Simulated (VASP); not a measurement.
Calculation: PBE GGA, VASP's PBE PAW potentials (set 64) (plane waves; VASP).

VASP input:

**INCAR**
```
EDIFFG  =  -0.001
ISMEAR  =  1   # Methfessel-Paxton
IBRION  =  1   # quasi-Newton
LWAVE  =  .False.
SIGMA  =  0.1   # width (eV)
LASPH  =  .True.
LCHARG  =  .False.
ALGO  =  Normal   # blocked Davidson
SYSTEM  =  Pt
GGA  =  PE
ENCUT  =  400
LMAXMIX  =  6   # l cut-off of mixed one-centre charges
LREAL  =  .False.   # projection in real space or not
NELM  =  100   # most electronic steps
PREC  =  Accurate
EDIFF  =  1E-8   # SCF stop (eV)
ISIF  =  2
NSW  =  30   # most ionic steps
```

**POSCAR**
```
Pt
1
    0.0000000000     1.9829815265     1.9829815265
    1.9829815265     0.0000000000     1.9829815265
    1.9829815265     1.9829815265     0.0000000000
Pt
1
Direct
  0.0000000000   0.0000000000   0.0000000000
```

### KPOINTS
```
Automatic mesh
0
Gamma
14 14 14
0 0 0
```

POTCAR, in this order: Pt (PBE.64 set). Program: vasp_std.

What VASP printed:

**OUTCAR**
```
 ion  position               nearest neighbor table
   1  0.000  0.000  0.000-
  LATTYP: Found a face centered cubic cell.
 ALAT       =     3.9659630530
 Subroutine PRICEL returns:
 Original cell was already a primitive cell.
 Subroutine GETGRP returns: Found 48 space group operations
The static configuration has the point symmetry O_h .
The dynamic configuration has the point symmetry O_h .
 Subroutine INISYM returns: Found 48 space group operations
 Subroutine IBZKPT returns following result:
 Found    104 irreducible k-points:

 Following reciprocal coordinates:
            Coordinates               Weight
  0.000000  0.000000  0.000000      1.000000
  0.071429  0.000000  0.000000      8.000000
  0.142857  0.000000  0.000000      8.000000
  0.214286  0.000000  0.000000      8.000000
  0.285714  0.000000  0.000000      8.000000
  0.357143  0.000000  0.000000      8.000000
  0.428571  0.000000  0.000000      8.000000
  0.500000  0.000000  0.000000      4.000000
  0.071429  0.071429  0.000000      6.000000
  0.142857  0.071429  0.000000     24.000000
...
```

File OSZICAR:
```
       N       E                     dE             d eps       ncg     rms          rms(c)
DAV:   1     0.254653086332E+02    0.25465E+02   -0.46803E+03  2160   0.805E+02
DAV:   2    -0.622656026147E+01   -0.31692E+02   -0.30427E+02  1952   0.159E+02
DAV:   3    -0.648398160281E+01   -0.25742E+00   -0.25658E+00  2193   0.142E+01
DAV:   4    -0.648491296254E+01   -0.93136E-03   -0.93133E-03  2162   0.897E-01
DAV:   5    -0.648491898806E+01   -0.60255E-05   -0.60258E-05  2128   0.657E-02    0.117E+01
DAV:   6    -0.614414510575E+01    0.34077E+00   -0.93412E-01  1908   0.870E+00    0.617E+00
DAV:   7    -0.610815419509E+01    0.35991E-01   -0.14486E-01  2019   0.334E+00    0.247E+00
DAV:   8    -0.610492333970E+01    0.32309E-02   -0.41008E-03  2016   0.614E-01    0.459E-01
DAV:   9    -0.610480201720E+01    0.12132E-03   -0.46631E-05  1972   0.716E-02    0.189E-02
DAV:  10    -0.610480675394E+01   -0.47367E-05   -0.20090E-06  2191   0.139E-02    0.295E-03
DAV:  11    -0.610480680025E+01   -0.46315E-07   -0.46532E-08  2141   0.205E-03    0.112E-03
DAV:  12    -0.610480676740E+01    0.32854E-07   -0.27790E-09  1074   0.480E-04    0.228E-05
DAV:  13    -0.610480677242E+01   -0.50228E-08   -0.62359E-11  1015   0.835E-05
   1 F= -.61048068E+01 E0= -.61049285E+01  d E =-.610481E+01
```

File OUTCAR:
```
------------------------ aborting loop because EDIFF is reached ----------------------------------------
  FORCE on cell =-STRESS in cart. coord.  units (eV):
  Direction    XX          YY          ZZ          XY          YZ          ZX
  --------------------------------------------------------------------------------------
  Total        0.0049361      0.0049361      0.0049361      0.0000000     -0.0000000      0.0000000
  in kB        0.5071187      0.5071187      0.5071187      0.0000000     -0.0000000      0.0000000
  external PRESSURE =       0.5071187 kB  Pullay stress =       0.0000000 kB
  volume of cell :       15.60
      direct lattice vectors                 reciprocal lattice vectors
     0.000000000  1.982981526  1.982981526    -0.252145566  0.252145566  0.252145566
     1.982981526  0.000000000  1.982981526     0.252145566 -0.252145566  0.252145566
     1.982981526  1.982981526  0.000000000     0.252145566  0.252145566 -0.252145566
 POSITION                                       TOTAL-FORCE (eV/Angst)
 -----------------------------------------------------------------------------------
      0.00000      0.00000      0.00000        -0.000000      0.000000     -0.000000
 -----------------------------------------------------------------------------------
    total drift:                                0.000000     -0.000000      0.000000
  FREE ENERGIE OF THE ION-ELECTRON SYSTEM (eV)
  ---------------------------------------------------
  free  energy   TOTEN  =        -6.1048067724 eV

  energy  without entropy=       -6.1051718475  energy(sigma->0) =       -6.10492846

 reached required accuracy - stopping structural energy minimisation
```
(Selected blocks of OUTCAR.)

### OUTCAR
```
 val. band max:       10.6014092910   @ k =   0.5000   0.3571   0.0714

 cond. band min:      10.6223409007   @ k =   0.4286   0.1429   0.0000


 Fermi energy:        10.6089156439

 k-point     1 :       0.0000    0.0000    0.0000
  band No.  band energies     occupation
      1       0.7873      2.00000
      2       7.0419      2.00000
      3       7.0419      2.00000
      4       7.0419      2.00000
      5       9.0825      2.00000
      6       9.0825      2.00000
      7      25.3591      0.00000
      8      30.1391      0.00000
      9      30.1391      0.00000

 k-point     2 :       0.0714    0.0000    0.0000
  band No.  band energies     occupation
      1       0.9855      2.00000
      2       6.9570      2.00000
      3       7.1188      2.00000
      4       7.1188      2.00000
      5       9.0413      2.00000
      6       9.0413      2.00000
      7      25.6576      0.00000
      8      29.1124      0.00000
      9      30.4364      0.00000

 k-point     3 :       0.1429    0.0000    0.0000
  band No.  band energies     occupation
      1       1.5501      2.00000
      2       6.7633      2.00000
      3       7.2975      2.00000
      4       7.2975      2.00000
      5       8.9811      2.00000
      6       8.9811      2.00000
      7      26.3886      0.00000
      8      27.1732      0.00000
      9      31.2782      0.00000

 k-point     4 :       0.2143    0.0000    0.0000
  band No.  band energies     occupation
      1       2.3635      2.00000
      2       6.6452      2.00000
      3       7.4135      2.00000
      4       7.4135      2.00000
      5       9.0878      2.00000
      6       9.0878      2.00000
      7      24.9412      0.00000
      8      27.0152      0.00000
      9      32.4595      0.00000

 k-point     5 :       0.2857    0.0000    0.0000
  band No.  band energies     occupation
      1       3.1416      2.00000
      2       6.9362      2.00000
      3       7.3409      2.00000
...
```

Unless said otherwise, spin-orbit coupling is left out, though it shifts the bands of the heavy elements here.

The compound is Pt in the fcc structure. It was relaxed first. The start is the result of an earlier pass.
